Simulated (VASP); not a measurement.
Level of theory: PBEsol GGA, VASP's PBE PAW potentials (set 64) (plane waves; VASP). For the alloy's cell: Settings: 520 eV cut-off, 4×9×5 Γ-centred mesh, tetrahedra with Blöchl corrections, potentials In_d N Ga_d.

```tsv
end member	E (eV/atom)	V (Å³/atom)	gap (eV)
GaN (wurtzite)	-6.5671	11.36	1.91
InN (wurtzite)	-5.7896	15.48	0.00
```

An ordered cell with a fraction 0.50 of the second end member relaxes to

```yaml
crystal:
  lattice:
    - [3.41966, -5.83395, 0.00000]
    - [1.67126, 2.89471, 0.00000]
    - [0.00000, 0.00000, 5.40922]
  atoms:
    - { symbol: In, position: [0.34362, 0.34362, 0.49828] }
    - { symbol: In, position: [0.15638, 0.65638, 0.99828] }
    - { symbol: N, position: [0.35704, 0.35703, 0.89363] }
    - { symbol: N, position: [0.14296, 0.64297, 0.39363] }
    - { symbol: N, position: [0.80974, 0.30974, 0.86391] }
    - { symbol: N, position: [0.69026, 0.69026, 0.36391] }
    - { symbol: Ga, position: [0.82957, 0.32957, 0.49818] }
    - { symbol: Ga, position: [0.67043, 0.67043, 0.99818] }
```

Unless said otherwise, spin-orbit coupling is left out, though it shifts the bands of the heavy elements here.

**Question.** Estimate the mixing energy, the deviation from a linear volume and the gap.

**Answer.** Its energy is -6.1299 eV/atom, so the mixing energy is 48 meV/atom. The volume of 13.29 Å³/atom lies -1.0 % from the linear mean. The cell is gapped, 0.42 eV.
